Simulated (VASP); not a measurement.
# TePbS (1T PbSTe monolayer) in VASP: single point with PBE

Aim: the single point of TePbS (1T PbSTe monolayer) with PBE.

Everything below comes from runs of VASP 6.6.1. Logs are shortened: lines on timing, memory, paths and dates and some standing lists are left out, and cuts for length are marked.

**1. The cell of the first run**

The cell holds a slab with vacuum, 3 atoms: a = 3.856 Å, b = 3.856 Å, c = 16.050 Å, α = 90.00°, β = 90.00°, γ = 120.00°.

**2. Single point, PBE, non-collinear spin, zero start, spin-orbit coupling**

Contents of INCAR:

```
ALGO = Normal ; EDIFF = 1E-6
ENCUT = 520 ; GGA = PE
GGA_COMPAT = False ; ISIF = 2
ISMEAR = -1 ; LASPH = True
LCHARG = True ; LNONCOLLINEAR = True
LORBIT = 11 ; LORBMOM = True
LREAL = False ; LSORBIT = True
LVHAR = True ; LWAVE = False
MAGMOM = 0 0 0 0 0 0 0 0 0 ; NBANDS = 39
NELM = 150 ; PREC = Accurate
SIGMA = 0.05
```

Contents of KPOINTS:

```
k-points
0
Gamma
  6 6 1
```

Contents of POSCAR:

```
TePbS
1.0
    3.8555411208      0.0000000000      0.0000000000
   -1.9277705604      3.3389965559      0.0000000000
    0.0000000000      0.0000000000     16.0500000000
Pb S Te
1 1 1
Direct
    0.0000000000      0.0000000000      0.5186882790
    0.3333333333      0.6666666667      0.6136799728
    0.6666666667      0.3333333333      0.3676317482
```

Potentials or basis: VASP PAW PBE potentials, release 64 (Pb_d, S, Te).

The run is started by

```console
cat potpaw_PBE.64/Pb_d/POTCAR potpaw_PBE.64/S/POTCAR potpaw_PBE.64/Te/POTCAR > POTCAR
mpirun -np 1 vasp_ncl > vasp.out
```

OUTCAR:

```text
EDIFF = 1E-6
   ENCUT = 520
   GGA = PE
   ISIF = 2
   ISMEAR = -1
   LASPH = True
   LNONCOLLINEAR = True
   LORBIT = 11
   LREAL = False
   LSORBIT = True
   NELM = 150
   PREC = Accurate

 ion  position               nearest neighbor table
   1  0.000  0.000  0.519-   2 2.70   2 2.70   2 2.70   3 3.29   3 3.29   3 3.29
   2  0.333  0.667  0.614-   1 2.70   1 2.70   1 2.70
   3  0.667  0.333  0.368-   1 3.29   1 3.29   1 3.29

  LATTYP: Found a hexagonal cell.
 ALAT       =     3.8555411208
 C/A-ratio  =     4.1628397927

  Lattice vectors:

 A1 = (   3.8555411208,   0.0000000000,   0.0000000000)
 A2 = (  -1.9277705604,   3.3389965559,   0.0000000000)
 A3 = (   0.0000000000,   0.0000000000,  16.0500000000)

Analysis of symmetry for initial positions (statically):
=====================================================================
 Subroutine PRICEL returns:
 Original cell was already a primitive cell.

 Routine SETGRP: Setting up the symmetry group for a
 hexagonal supercell.

 Subroutine GETGRP returns: Found  6 space group operations
 (whereof  6 operations were pure point group operations)
 out of a pool of 24 trial point group operations.

The static configuration has the point symmetry C_3v.

Analysis of symmetry for dynamics (positions and initial velocities):
=====================================================================
 Subroutine PRICEL returns:
 Original cell was already a primitive cell.

 Routine SETGRP: Setting up the symmetry group for a
 hexagonal supercell.

 Subroutine GETGRP returns: Found  6 space group operations
 (whereof  6 operations were pure point group operations)
 out of a pool of 24 trial point group operations.

The dynamic configuration has the point symmetry C_3v.

Analysis of structural, dynamic, and magnetic symmetry:
=====================================================================
 Subroutine PRICEL returns:
 Original cell was already a primitive cell.

 Routine SETGRP: Setting up the symmetry group for a
 hexagonal supercell.

 Subroutine GETGRP returns: Found  6 space group operations
 (whereof  6 operations were pure point group operations)
 out of a pool of 24 trial point group operations.

The overall configuration has the point symmetry C_3v.

 Subroutine INISYM returns: Found  6 space group operations
 (whereof  6 operations are pure point group operations),
 and found     1 'primitive' translations

----------------------------------------------------------------------------------------

                                     Primitive cell

  volume of cell :     206.6219

  direct lattice vectors                    reciprocal lattice vectors
     3.855541121  0.000000000  0.000000000     0.259366965  0.149745587  0.000000000
    -1.927770560  3.338996556  0.000000000     0.000000000  0.299491174  0.000000000
     0.000000000  0.000000000 16.050000000     0.000000000  0.000000000  0.062305296

  length of vectors
     3.855541121  3.855541121 16.050000000     0.299491174  0.299491174  0.062305296

  position of ions in fractional coordinates (direct lattice)
     0.000000000  0.000000000  0.518688279
     0.333333333  0.666666667  0.613679973
     0.666666667  0.333333333  0.367631748

  ion indices of the primitive-cell ions
   primitive index   ion index
                 1           1
                 2           2
                 3           3

----------------------------------------------------------------------------------------

 KPOINTS: k-points

Automatic generation of k-mesh.
 Grid dimensions read from file:
 generate k-points for:    6    6    1

 Generating k-lattice:

  Cartesian coordinates                     Fractional coordinates (reciprocal lattice)
     0.043227828  0.024957598  0.000000000     0.166666667  0.000000000  0.000000000
     0.000000000  0.049915196  0.000000000     0.000000000  0.166666667  0.000000000
[... 85 lines left out ...]

 number of electron      25.9999993 magnetization      -0.0000000     -0.0000000      0.0000000

 Free energy of the ion-electron system (eV)
  ---------------------------------------------------
  ext. energy  EPLUGINS =         0.00000000
  ---------------------------------------------------
  free energy    TOTEN  =       -11.18802499 eV

  energy without entropy =      -11.16116219  energy(sigma->0) =      -11.17459359

 E-fermi :  -1.1050     XC(G=0):  -4.6596

 val. band max:       -1.1482531507   @ k =   0.3333  -0.0000   0.0000
 cond. band min:      -1.0585153690   @ k =   0.0000   0.0000   0.0000
 fundamental gap:      0.0897377817
 Fermi energy:        -1.1050377195

 k-point     1 :       0.0000    0.0000    0.0000
  band No.  band energies     occupation
      1     -18.9891      1.00000
      2     -18.9891      1.00000
      3     -18.9417      1.00000
      4     -18.9417      1.00000
      5     -16.4778      1.00000
      6     -16.4778      1.00000
[... 399 lines left out ...]
     37       6.8695      0.00000
     38       6.8862      0.00000
 [bands above 38 left out]

------------------------ aborting loop because EDIFF is reached ----------------------------------------

  FORCE on cell =-STRESS in cart. coord.  units (eV):
  Direction    XX          YY          ZZ          XY          YZ          ZX
  --------------------------------------------------------------------------------------
  -------------------------------------------------------------------------------------
  Total       -0.0188560     -0.0188560      0.1436508      0.0000000      0.0000000      0.0000000
  in kB       -0.1462126     -0.1462126      1.1138903      0.0000000      0.0000000      0.0000000
  external PRESSURE =       0.2738217 kB  Pullay stress =       0.0000000 kB

 VOLUME and BASIS-vectors are now :
 -----------------------------------------------------------------------------
  energy-cutoff  :      520.00
  volume of cell :      206.62
      direct lattice vectors                 reciprocal lattice vectors
     3.855541121  0.000000000  0.000000000     0.259366965  0.149745587  0.000000000
    -1.927770560  3.338996556  0.000000000     0.000000000  0.299491174  0.000000000
     0.000000000  0.000000000 16.050000000     0.000000000  0.000000000  0.062305296

 POSITION                                       TOTAL-FORCE (eV/Angst)
 -----------------------------------------------------------------------------------
      0.00000      0.00000      8.32495        -0.000000      0.000000      0.116851
     -0.00000      2.22600      9.84956         0.000000     -0.000000     -0.028426
      1.92777      1.11300      5.90049         0.000000     -0.000000     -0.088425
 -----------------------------------------------------------------------------------
    total drift:                                0.000000     -0.000000     -0.000340

  FREE ENERGIE OF THE ION-ELECTRON SYSTEM (eV)
  ---------------------------------------------------
  free  energy   TOTEN  =       -11.1880249914 eV

  energy  without entropy=      -11.1611621872  energy(sigma->0) =      -11.17459359

 orbital moment (x)

 # of ion     p       d       tot
 ----------------------------------------
  1         0.000   0.000   0.000
  2         0.000   0.000   0.000
  3        -0.000   0.000  -0.000
 ----------------------------------------
           -0.000   0.000   0.000

 orbital moment (y)

 # of ion     p       d       tot
 ----------------------------------------
  1         0.000   0.000   0.000
  2        -0.000   0.000  -0.000
  3         0.000   0.000   0.000
 ----------------------------------------
           -0.000   0.000  -0.000

 orbital moment (z)

 # of ion     p       d       tot
 ----------------------------------------
  1         0.000   0.000   0.000
  2         0.000   0.000   0.000
  3         0.000   0.000   0.000
 ----------------------------------------
            0.000   0.000   0.000

 Spin-Orbit-Coupling matrix elements

 Ion:    1  E_soc:     -0.8659080
 l=   1
     0.0000000    -0.0771558    -0.0770765
    -0.0771558     0.0000000    -0.0771558
    -0.0770765    -0.0771558     0.0000000
 l=   2
     0.0000000    -0.0133607     0.0000000    -0.0133607    -0.0539223
    -0.0133607     0.0000000    -0.0404145    -0.0133718    -0.0133607
     0.0000000    -0.0404145     0.0000000    -0.0404145     0.0000000
    -0.0133607    -0.0133718    -0.0404145     0.0000000    -0.0133607
    -0.0539223    -0.0133607     0.0000000    -0.0133607     0.0000000
 l=   3
     0.0000000     0.0000000     0.0000000     0.0000000     0.0000000     0.0000000     0.0000000
     0.0000000     0.0000000     0.0000000     0.0000000     0.0000000     0.0000000     0.0000000
     0.0000000     0.0000000     0.0000000     0.0000000     0.0000000     0.0000000     0.0000000
     0.0000000     0.0000000     0.0000000     0.0000000     0.0000000     0.0000000     0.0000000
[... 29 lines left out ...]
 l=   2
     0.0000000    -0.0000108     0.0000000    -0.0000108    -0.0000628
    -0.0000108     0.0000000    -0.0000157     0.0000005    -0.0000108
     0.0000000    -0.0000157     0.0000000    -0.0000157     0.0000000
    -0.0000108     0.0000005    -0.0000157     0.0000000    -0.0000108
    -0.0000628    -0.0000108     0.0000000    -0.0000108     0.0000000
 l=   3
     0.0000000     0.0000000     0.0000000     0.0000000     0.0000000     0.0000000     0.0000000
     0.0000000     0.0000000     0.0000000     0.0000000     0.0000000     0.0000000     0.0000000
     0.0000000     0.0000000     0.0000000     0.0000000     0.0000000     0.0000000     0.0000000
     0.0000000     0.0000000     0.0000000     0.0000000     0.0000000     0.0000000     0.0000000
     0.0000000     0.0000000     0.0000000     0.0000000     0.0000000     0.0000000     0.0000000
     0.0000000     0.0000000     0.0000000     0.0000000     0.0000000     0.0000000     0.0000000
     0.0000000     0.0000000     0.0000000     0.0000000     0.0000000     0.0000000     0.0000000

 total charge

# of ion       s       p       d       tot
------------------------------------------
    1        1.355   0.716   9.861  11.931
    2        1.374   2.272   0.000   3.646
    3        1.420   1.806   0.017   3.243
--------------------------------------------------
tot          4.149   4.794   9.878  18.820

 magnetization (x)

# of ion       s       p       d       tot
------------------------------------------
    1        0.000   0.000  -0.000   0.000
    2        0.000   0.000   0.000   0.000
    3        0.000   0.000  -0.000  -0.000
--------------------------------------------------
tot          0.000   0.000  -0.000  -0.000

 magnetization (y)

# of ion       s       p       d       tot
------------------------------------------
    1        0.000   0.000   0.000   0.000
    2        0.000   0.000   0.000   0.000
    3        0.000   0.000   0.000   0.000
--------------------------------------------------
tot          0.000   0.000   0.000   0.000

 magnetization (z)

# of ion       s       p       d       tot
------------------------------------------
    1       -0.000   0.000   0.000  -0.000
    2        0.000   0.000   0.000   0.000
    3        0.000   0.000   0.000   0.000
--------------------------------------------------
tot         -0.000   0.000   0.000   0.000
```

It used 1300 s of CPU time on 1 thread of AMD EPYC 7R13 Processor (Zen 3), with other jobs on the host.

What came out:

```yaml
Free_energy: -11.1880 eV
Largest_force: 0.117 eV/Å
Net_moment: 0.00 μB per cell
Valence_electrons_inside_the_program's_atomic_spheres: Pb 11.93; S 3.65; Te 3.24
```

Forces in eV/Å, atoms in the order of the input:
```
Pb   0.000  0.000  0.117
S    0.000  0.000 -0.028
Te   0.000  0.000 -0.088
```

Moments on the atoms (μB; x, y, z):
```
Pb  0.00 0.00 0.00
S   0.00 0.00 0.00
Te  0.00 0.00 0.00
```
